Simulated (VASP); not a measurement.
# LiTeO3 (Pm-3m) in VASP: further runs

Runs on LiTeO3. Level: PBEsol. Tasks: relaxation of cell and atoms.

Everything below comes from runs of VASP 6.6.1. Logs are shortened: lines on timing, memory, paths and dates and some standing lists are left out, and cuts for length are marked.

## Step 1: The cell of the first run

It takes space group Pm-3m (No. 221, cubic). The conventional cell has a = 4.015 Å, b = 4.015 Å, c = 4.015 Å, α = 90.00°, β = 90.00°, γ = 90.00°. Within 3.7 Å of Li (site symmetry m-3m) lie 12 O at 2.84 Å and 8 Te at 3.48 Å. Te (site symmetry m-3m) has 6 O at 2.01 Å within 2.7 Å. Within 2.7 Å of O (site symmetry 4/mmm) lie 2 Te at 2.01 Å.

## Step 2: Relaxation of cell and atoms, PBEsol

INCAR reads:

```
PREC = Accurate ; ENCUT = 600
EDIFF = 1E-7 ; ISMEAR = 1
SIGMA = 0.05 ; LREAL = False
LASPH = True ; NELM = 100
ALGO = Normal ; ISIF = 3
LWAVE = False ; LCHARG = False
GGA = PS ; IBRION = 2
NSW = 60 ; EDIFFG = -0.02
```

KPOINTS reads:

```
regular mesh
0
Gamma
  5 5 5
```

POSCAR reads:

```
LiTeO3
1.0
    4.0152530373      0.0000000000      0.0000000000
    0.0000000000      4.0152530373      0.0000000000
    0.0000000000      0.0000000000      4.0152530373
Li Te O
1 1 3
Direct
    0.0000000000      0.0000000000      0.0000000000
    0.5000000000      0.5000000000      0.5000000000
    0.5000000000      0.5000000000      0.0000000000
    0.0000000000      0.5000000000      0.5000000000
    0.5000000000      0.0000000000      0.5000000000
```

Potentials or basis: VASP PAW PBE potentials, release 64 (Li_sv, Te, O).

Run with:

```
> cat potpaw_PBE.64/Li_sv/POTCAR potpaw_PBE.64/Te/POTCAR potpaw_PBE.64/O/POTCAR > POTCAR
> mpirun -np 1 vasp_std > vasp.out
```

OUTCAR:

```text
PREC = Accurate
   ENCUT = 600
   EDIFF = 1E-7
   ISMEAR = 1
   LREAL = False
   LASPH = True
   NELM = 100
   ISIF = 3
   GGA = PS
   IBRION = 2
   NSW = 60
   EDIFFG = -0.02

 ion  position               nearest neighbor table
   1  0.000  0.000  0.000-
   2  0.500  0.500  0.500-   3 2.01   4 2.01   5 2.01   3 2.01   5 2.01   4 2.01
   3  0.500  0.500  0.000-   2 2.01   2 2.01
   4  0.000  0.500  0.500-   2 2.01   2 2.01
   5  0.500  0.000  0.500-   2 2.01   2 2.01

  LATTYP: Found a simple cubic cell.
 ALAT       =     4.0152530373

  Lattice vectors:

 A1 = (   4.0152530373,   0.0000000000,   0.0000000000)
 A2 = (   0.0000000000,   4.0152530373,   0.0000000000)
 A3 = (   0.0000000000,   0.0000000000,   4.0152530373)

Analysis of symmetry for initial positions (statically):
=====================================================================
 Subroutine PRICEL returns:
 Original cell was already a primitive cell.

 Routine SETGRP: Setting up the symmetry group for a
 simple cubic supercell.

 Subroutine GETGRP returns: Found 48 space group operations
 (whereof 48 operations were pure point group operations)
 out of a pool of 48 trial point group operations.

The static configuration has the point symmetry O_h .

Analysis of symmetry for dynamics (positions and initial velocities):
=====================================================================
 Subroutine PRICEL returns:
 Original cell was already a primitive cell.

 Routine SETGRP: Setting up the symmetry group for a
 simple cubic supercell.

 Subroutine GETGRP returns: Found 48 space group operations
 (whereof 48 operations were pure point group operations)
 out of a pool of 48 trial point group operations.

The dynamic configuration has the point symmetry O_h .

 Subroutine INISYM returns: Found 48 space group operations
 (whereof 48 operations are pure point group operations),
 and found     1 'primitive' translations

----------------------------------------------------------------------------------------

                                     Primitive cell

  volume of cell :      64.7349

[... 140 lines left out ...]
 VOLUME and BASIS-vectors are now :
 -----------------------------------------------------------------------------
  energy-cutoff  :      600.00
  volume of cell :       64.73
      direct lattice vectors                 reciprocal lattice vectors
     4.015253037  0.000000000  0.000000000     0.249050307  0.000000000  0.000000000
     0.000000000  4.015253037  0.000000000     0.000000000  0.249050307  0.000000000
     0.000000000  0.000000000  4.015253037     0.000000000  0.000000000  0.249050307

 POSITION                                       TOTAL-FORCE (eV/Angst)
 -----------------------------------------------------------------------------------
      0.00000      0.00000      0.00000         0.000000      0.000000      0.000000
      2.00763      2.00763      2.00763         0.000000      0.000000      0.000000
      2.00763      2.00763      0.00000         0.000000      0.000000      0.000000
      0.00000      2.00763      2.00763         0.000000      0.000000      0.000000
      2.00763      0.00000      2.00763         0.000000      0.000000      0.000000
 -----------------------------------------------------------------------------------
    total drift:                                0.000000     -0.000000     -0.000000

  FREE ENERGIE OF THE ION-ELECTRON SYSTEM (eV)
  ---------------------------------------------------
  free  energy   TOTEN  =       -26.8160264895 eV

  energy  without entropy=      -26.8141764611  energy(sigma->0) =      -26.81540981

--------------------------------------- Ionic step        2  -------------------------------------------

 number of electron      27.0000016 magnetization

 Free energy of the ion-electron system (eV)
  ---------------------------------------------------
  ext. energy  EPLUGINS =         0.00000000
  ---------------------------------------------------
  free energy    TOTEN  =       -26.81609897 eV

  energy without entropy =      -26.81424893  energy(sigma->0) =      -26.81548229

 E-fermi :   5.1678     XC(G=0):  -9.8585

 val. band max:        4.9751009300   @ k =   0.4000   0.2000   0.0000
 cond. band min:       5.1848710559   @ k =   0.4000   0.2000   0.2000
 fundamental gap:      0.2097701259
 Fermi energy:         5.1678200195

 k-point     1 :       0.0000    0.0000    0.0000
  band No.  band energies     occupation
      1     -41.2073      2.00000
      2     -16.0901      2.00000
      3     -12.6966      2.00000
      4     -12.6966      2.00000
      5      -3.7393      2.00000
      6      -3.7393      2.00000
[... 177 lines left out ...]
      4     -13.7155      2.00000
      5      -9.3788      2.00000
      6       0.0815      2.00000
[... 9 lines left out ...]
     16       8.3661      0.00000
     17      10.3857      0.00000

------------------------ aborting loop because EDIFF is reached ----------------------------------------

  FORCE on cell =-STRESS in cart. coord.  units (eV):
  Direction    XX          YY          ZZ          XY          YZ          ZX
  --------------------------------------------------------------------------------------
  -------------------------------------------------------------------------------------
  Total        0.0998133      0.0998133      0.0998133      0.0000000     -0.0000000      0.0000000
  in kB        2.4802809      2.4802809      2.4802809      0.0000000     -0.0000000      0.0000000
  external PRESSURE =       2.4802809 kB  Pullay stress =       0.0000000 kB

 VOLUME and BASIS-vectors are now :
 -----------------------------------------------------------------------------
  energy-cutoff  :      600.00
  volume of cell :       64.48
      direct lattice vectors                 reciprocal lattice vectors
     4.009892553 -0.000000000  0.000000000     0.249383241  0.000000000  0.000000000
    -0.000000000  4.009892553  0.000000000     0.000000000  0.249383241  0.000000000
    -0.000000000 -0.000000000  4.009892553    -0.000000000 -0.000000000  0.249383241

 POSITION                                       TOTAL-FORCE (eV/Angst)
 -----------------------------------------------------------------------------------
      0.00000      0.00000      0.00000        -0.000000     -0.000000     -0.000000
      2.00495      2.00495      2.00495         0.000000     -0.000000      0.000000
      2.00495      2.00495      0.00000        -0.000000     -0.000000     -0.000000
     -0.00000      2.00495      2.00495         0.000000     -0.000000     -0.000000
      2.00495     -0.00000      2.00495        -0.000000      0.000000     -0.000000
 -----------------------------------------------------------------------------------
    total drift:                                0.000000     -0.000000     -0.000000

  FREE ENERGIE OF THE ION-ELECTRON SYSTEM (eV)
  ---------------------------------------------------
  free  energy   TOTEN  =       -26.8160989716 eV

  energy  without entropy=      -26.8142489329  energy(sigma->0) =      -26.81548229

 reached required accuracy - stopping structural energy minimisation
```

Run time: 19 s. Hardware: 1 thread of Intel Xeon Platinum 8488C (Sapphire Rapids), shared host; peak memory 0.19 GiB.

What came out:

* Free energy: -26.8161 eV
* Relaxed volume: 12.90 Å³/atom
* Relaxed cell: a = 4.010 Å, b = 4.010 Å, c = 4.010 Å, α = 90.00°, β = 90.00°, γ = 90.00°
* Space group after relaxing (to 0.05 Å): Pm-3m (No. 221)
* Energy gained by relaxing: 0.0 meV/atom
* Ionic steps: 2
* Pressure after relaxing: 0.2 GPa

Final structure:
```yaml
crystal:
  lattice:
    - [4.00989, 0.00000, 0.00000]
    - [0.00000, 4.00989, 0.00000]
    - [0.00000, 0.00000, 4.00989]
  atoms:
    - { symbol: Li, position: [0.00000, 0.00000, 0.00000] }
    - { symbol: Te, position: [0.50000, 0.50000, 0.50000] }
    - { symbol: O, position: [0.50000, 0.50000, 0.00000] }
    - { symbol: O, position: [0.00000, 0.50000, 0.50000] }
    - { symbol: O, position: [0.50000, 0.00000, 0.50000] }
```

Caveat: the cutoff is under 1.25 times the usual one of these potentials, so pressure, stress and relaxed cells hold a basis-set (Pulay) error; the PAW data sets were made with another functional, which shifts forces and pressure a little; spin-orbit coupling is left out, which moves the levels of the heavy elements; an odd number of electrons without spin polarisation forces a metal; a magnetic or distorted state may lie lower.

(Continued in part 2 of 2.)
